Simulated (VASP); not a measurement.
# ZnCu2GeS4 (relaxed from the kesterite structure, space group I-4): computed properties

Computed with PBEsol GGA, VASP's PBE PAW potentials (set 64) (plane waves; VASP).

```yaml
space_group: I-4 (82)
cell: a = b = 5.263 Å, c = 10.491 Å, α = β = γ = 90.00°
volume_per_atom: 18.16 Å³/atom
band gap (over mesh and band path): 0.65 eV
smallest direct gap (over mesh and band path): 0.65 eV
band_edge_character: direct, Γ to Γ
density: 4.49 g/cm³
```

```cif
data_Cu4Ge2S8Zn2
_chemical_formula_sum 'Cu4 Zn2 Ge2 S8'
_space_group_name_H-M_alt 'I-4'
_space_group_IT_number 82
_space_group_name_Hall 'I -4'
_cell_length_a 5.26337
_cell_length_b 5.26337
_cell_length_c 10.49080
_cell_angle_alpha 90.000
_cell_angle_beta 90.000
_cell_angle_gamma 90.000
loop_
_atom_site_label
_atom_site_type_symbol
_atom_site_symmetry_multiplicity
_atom_site_Wyckoff_symbol
_atom_site_fract_x
_atom_site_fract_y
_atom_site_fract_z
_atom_site_occupancy
Cu1 Cu 2 a 0.00000 0.00000 0.00000 1
Cu2 Cu 2 c 0.00000 0.50000 0.25000 1
Zn1 Zn 2 d 0.50000 0.00000 0.25000 1
Ge1 Ge 2 b 0.00000 0.00000 0.50000 1
S1 S 8 g 0.24406 0.25367 0.37656 1
```
(The calculation used a cell of 8 atoms; values per cell refer to that cell.)

The structure was generated: ZnCu2GeS4 was put into the kesterite type (I-4), which need not be its known phase. It was relaxed first. Symmetry was kept, so distortions that lower it aren't found.
